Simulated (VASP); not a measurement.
A convergence study with VASP on P (atoms displaced from the space group 64 structure): one setting is varied, all else stays as given below, so the limit is that of these other settings. The cell's lengths are 1 % over those of the tabulated start and one atom is moved, so it is off equilibrium.

```xyz
4
Lattice="1.6716 -5.2924 0.0000 1.6716 5.2924 0.0000 0.0000 0.0000 4.4238" Properties=species:S:1:pos:R:3 pbc="T T T"
P      1.6716     4.2159     4.0672
P      1.6716     1.0765     1.8553
P      1.6715    -1.0765     2.5685
P      1.7322    -4.2159     0.3566
```

Computed with PBE GGA, VASP's PBE PAW potentials (set 64) (plane waves; VASP 6.6.1). The tightest run used: 1000 eV cut-off, 8×8×6 Γ-centred mesh, Gaussian smearing of 0.050 eV, potentials P.

Gaps are read on the run's mesh, which can miss a band edge.

| setting | E (eV/atom) | pressure (GPa) | largest force (eV/Å) | gap on the mesh (eV) | plane waves |
|---|---|---|---|---|---|
| ENCUT = 150 | -5.3191 | -3.90 | 0.692 | 0.204 | 341 |
| ENCUT = 200 | -5.3215 | -1.95 | 0.617 | 0.209 | 524 |
| ENCUT = 250 | -5.3510 | -0.96 | 0.628 | 0.203 | 720 |
| ENCUT = 300 | -5.3602 | -0.52 | 0.635 | 0.204 | 945 |

**Question.** These are the cheaper rows. Estimate the results at ENCUT = 1000, and how far the last row shown lies from them.

**Answer.** 
```tsv
quantity	tightest run	last row shown is off by
E (eV/atom)	-5.3643	0.0040
pressure (GPa)	-0.33	-0.19
largest force (eV/Å)	0.637	-0.001
gap on the mesh (eV)	0.203	0.001
```

Left out are rungs that failed or repeat a setting and relaxations that didn't move; long series are thinned to 24 rows.

The compound is P in the black structure. The cell was not relaxed at this level, it is distorted from the ideal structure.
